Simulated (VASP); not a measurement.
Consider the following.

```yaml
crystal:
  lattice:
    - [0.00000, 1.91154, 1.91154]
    - [1.91154, 0.00000, 1.91154]
    - [1.91154, 1.91154, 0.00000]
  atoms:
    - { symbol: Rh, position: [0.00000, 0.00000, 0.00000] }
```

The numbers are results of PBE GGA, VASP's PBE PAW potentials (set 64) (plane waves; VASP 6.6.1), not measurements. Settings: 480 eV cut-off, 16×16×16 Γ-centred mesh, first-order Methfessel-Paxton smearing of 0.10 eV, potentials Rh_pv.

Stress in GPa, positive for a compressed cell; the cube axes lie along x, y and z, and the ions stay on their sites.

| strain | σxx | σyy | σzz |
|---|---|---|---|
| none | 1.49 | 1.49 | 1.49 |
| εyy = +0.5 %, εzz = +0.5 % | -0.35 | -1.46 | -1.46 |
| εxx = -2.0 %, εyy = -2.0 %, εzz = -2.0 % | 20.24 | 20.24 | 20.24 |

Problem. Fit C11 and C12 to these rows, and predict the stress for εxx = -4.0 %, εzz = -4.0 %.

Solution. Least squares on Δσ_i = −C11 ε_i − C12 (ε_j + ε_k) over all components shown gives C11 = 459 GPa and C12 = 237 GPa, and so σxx, σyy, σzz = 29.33, 20.45, 29.33 GPa. The run gave 32.41, 20.46, 32.41 GPa; the difference holds the non-linear terms and numerical noise. The fitted C11 and C12 are effective values, not the small-strain elastic constants of Rh: the 2 % compression, which stiffens the metal, dominates the fit and makes both too high.

Left out are shears, moved atoms, failed runs and, from the fit, strains over 2.5 %.

The compound is Rh in the fcc structure.
